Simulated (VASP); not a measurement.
VASP runs on BRu (a trial cell in the rocksalt structure, space group Fm-3m) share one base input (PBE GGA, plane waves, VASP's PBE PAW potentials (set 64)) and change the settings named in each case.

**INCAR**
```
SYSTEM = BRu
PREC = Accurate; ENCUT = 520; LREAL = .False.
LASPH = .True.
EDIFF = 1E-6; NELM = 100; ALGO = Normal
LMAXMIX = 4
ISMEAR = 1; SIGMA = 0.1
GGA = PE
ISIF = 2
LWAVE = .False.; LCHARG = .False.
```

POSCAR:
```
BRu
2.2765130
  0.0000000000   1.0000000000   1.0000000000
  1.0000000000   0.0000000000   1.0000000000
  1.0000000000   1.0000000000   0.0000000000
B Ru
1 1
Cart
  0.0000000000   0.0000000000   0.0000000000
  1.0000000000   1.0000000000   1.0000000000
```

File KPOINTS:
```
kpoints
0
gamma
  12 12 12
0 0 0
```

POTCAR, in this order: B Ru_pv (PBE.64 set). Program: vasp_std.

```
change            E (eV/atom)  P (GPa)  plane waves
----------------  -----------  -------  -----------
base run              -7.7226   -25.57          650
PREC = Low            -7.7228   -25.46          650
PREC = Normal         -7.7226   -25.58          650
PREC = Single         -7.7225   -25.58          650
ADDGRID = .TRUE.      -7.7226   -25.57          650
LASPH = .FALSE.       -7.7224   -25.58          650
LREAL = Auto          -7.7231   -25.62          650
```

The structure was generated: BRu was put into the rocksalt type (Fm-3m), which need not be its known phase. The cell was not relaxed at this level. The electron count is odd and the run is not spin-polarised, which forces a metal.
